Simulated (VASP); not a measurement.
OSZICAR of a VASP run on Li3BrO (space group Pm-3m):

**OSZICAR**
```
       N       E                     dE             d eps       ncg     rms          rms(c)
DAV:   1     0.129398449507E+03    0.12940E+03   -0.10607E+04   300   0.150E+03
DAV:   2    -0.124193648626E+02   -0.14182E+03   -0.14057E+03   370   0.333E+02
DAV:   3    -0.268384724680E+02   -0.14419E+02   -0.14383E+02   593   0.786E+01
DAV:   4    -0.271063536161E+02   -0.26788E+00   -0.26783E+00   384   0.145E+01
DAV:   5    -0.271158218171E+02   -0.94682E-02   -0.94681E-02   484   0.187E+00    0.985E+00
DAV:   6    -0.231824212646E+02    0.39334E+01   -0.16475E+01   321   0.267E+01    0.378E+00
DAV:   7    -0.231233384820E+02    0.59083E-01   -0.18147E+00   448   0.724E+00    0.307E+00
DAV:   8    -0.230195538178E+02    0.10378E+00   -0.42666E-01   300   0.447E+00    0.800E-01
DAV:   9    -0.229891982545E+02    0.30356E-01   -0.17964E-01   385   0.271E+00    0.263E-01
DAV:  10    -0.229897495452E+02   -0.55129E-03   -0.12137E-02   349   0.680E-01    0.205E-01
DAV:  11    -0.229896915185E+02    0.58027E-04   -0.34598E-03   349   0.357E-01    0.536E-02
DAV:  12    -0.229896629298E+02    0.28589E-04   -0.37023E-04   370   0.139E-01    0.317E-02
DAV:  13    -0.229896594154E+02    0.35144E-05   -0.35827E-05   391   0.395E-02    0.120E-02
DAV:  14    -0.229896585596E+02    0.85578E-06   -0.48808E-06   286   0.136E-02
   1 F= -.22989659E+02 E0= -.22989659E+02  d E =-.229897E+02
       N       E                     dE             d eps       ncg     rms          rms(c)
DAV:   1    -0.229919429933E+02   -0.22836E-02   -0.37039E-02   300   0.149E+00    0.307E-01
DAV:   2    -0.229903024398E+02    0.16406E-02   -0.11893E-02   300   0.714E-01    0.103E-01
DAV:   3    -0.229901366048E+02    0.16584E-03   -0.82753E-04   378   0.224E-01    0.638E-02
DAV:   4    -0.229900892617E+02    0.47343E-04   -0.27726E-04   328   0.102E-01    0.290E-02
DAV:   5    -0.229900865307E+02    0.27309E-05   -0.77736E-05   349   0.637E-02    0.130E-02
DAV:   6    -0.229900840051E+02    0.25257E-05   -0.18513E-05   349   0.312E-02    0.287E-03
DAV:   7    -0.229900840355E+02   -0.30430E-07   -0.19618E-06   265   0.117E-02
   2 F= -.22990084E+02 E0= -.22990084E+02  d E =-.425476E-03
```

Task: Which electronic solver shows in the log?

Result: It is blocked Davidson (ALGO = Normal, or the opening steps of other solvers). The INCAR had ALGO = Normal.

Task: Can the final energy be trusted as converged?

Result: The run converged. It stopped with EDIFF = 1E-6, NELM = 100, NSW = 60 and EDIFFG = -0.02 after 2 ionic steps (LDA (Ceperley-Alder, Perdew-Zunger), plane waves, VASP's LDA PAW potentials (set 64)).

The structure comes from a computed database's Li3BrO entry (Pm-3m); how it stands against other phases isn't given here. This run relaxes it. Symmetry was kept, so distortions that lower it aren't found. The start is the result of an earlier pass.
